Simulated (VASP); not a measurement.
OSZICAR of a VASP run on Ho (hcp):

File OSZICAR:
```
       N       E                     dE             d eps       ncg     rms          rms(c)
DAV:   1     0.128637733030E+03    0.12864E+03   -0.82524E+03  2914   0.133E+03
DAV:   2     0.201124351568E+02   -0.10853E+03   -0.10696E+03  3629   0.575E+02
DAV:   3     0.139821922930E+02   -0.61302E+01   -0.59139E+01  4416   0.110E+02
DAV:   4     0.137165602119E+02   -0.26563E+00   -0.25632E+00  4650   0.154E+01
DAV:   5     0.137105159220E+02   -0.60443E-02   -0.59373E-02  4415   0.246E+00    0.349E+01
DAV:   6     0.181845430595E+02    0.44740E+01   -0.50340E+00  3040   0.261E+01    0.150E+01
DAV:   7     0.198936444049E+02    0.17091E+01   -0.17635E+00  4185   0.212E+01    0.183E+00
DAV:   8     0.195691147789E+02   -0.32453E+00   -0.15632E-01  4354   0.611E+00    0.158E+00
DAV:   9     0.196736006887E+02    0.10449E+00   -0.90644E-02  4244   0.370E+00    0.213E+00
DAV:  10     0.195726382848E+02   -0.10096E+00   -0.43991E-02  4225   0.302E+00    0.114E+00
DAV:  11     0.195721416226E+02   -0.49666E-03   -0.22221E-02  4152   0.193E+00    0.321E-01
DAV:  12     0.195717161173E+02   -0.42551E-03   -0.92859E-04  3886   0.349E-01    0.165E-01
DAV:  13     0.195688766963E+02   -0.28394E-02   -0.27237E-03  3709   0.515E-01    0.718E-02
DAV:  14     0.195677241990E+02   -0.11525E-02   -0.35204E-03  3005   0.739E-01    0.840E-02
DAV:  15     0.195673725887E+02   -0.35161E-03   -0.52208E-04  3553   0.256E-01    0.678E-02
DAV:  16     0.195674292351E+02    0.56646E-04   -0.72589E-04  3000   0.305E-01    0.440E-02
DAV:  17     0.195672122664E+02   -0.21697E-03   -0.47718E-04  2940   0.210E-01    0.104E-02
DAV:  18     0.195671965476E+02   -0.15719E-04   -0.21293E-05  3406   0.404E-02    0.596E-03
DAV:  19     0.195671981374E+02    0.15898E-05   -0.88857E-06  3674   0.287E-02    0.282E-03
DAV:  20     0.195671924794E+02   -0.56581E-05   -0.82791E-06  3085   0.303E-02    0.546E-03
DAV:  21     0.195671923163E+02   -0.16307E-06   -0.55029E-06  3230   0.257E-02    0.140E-03
DAV:  22     0.195671904637E+02   -0.18526E-05   -0.50806E-06  2945   0.289E-02    0.199E-03
DAV:  23     0.195671897040E+02   -0.75968E-06   -0.81814E-07  2970   0.906E-03    0.957E-04
DAV:  24     0.195671902470E+02    0.54298E-06   -0.83742E-08  2330   0.391E-03    0.841E-04
DAV:  25     0.195671902206E+02   -0.26389E-07   -0.26030E-08  2010   0.383E-03
   1 F= 0.19567190E+02 E0= 0.19567190E+02  d E =0.000000E+00
       N       E                     dE             ncg
```

Q: Which electronic solver shows in the log?

A: It is blocked Davidson (ALGO = Normal, or the opening steps of other solvers). The INCAR had ALGO = Normal.

Q: Can the final energy be trusted as converged?

A: Self-consistency was reached. It stopped with EDIFF = 1E-7, NELM = 100 (MS2 meta-GGA, plane waves, VASP's PBE PAW potentials (set 64)). The 4f electrons are frozen in the core of the lanthanide potential, so the 4f levels and their magnetism are missing from this metal.

The compound is Ho in the hcp structure. It was relaxed first.
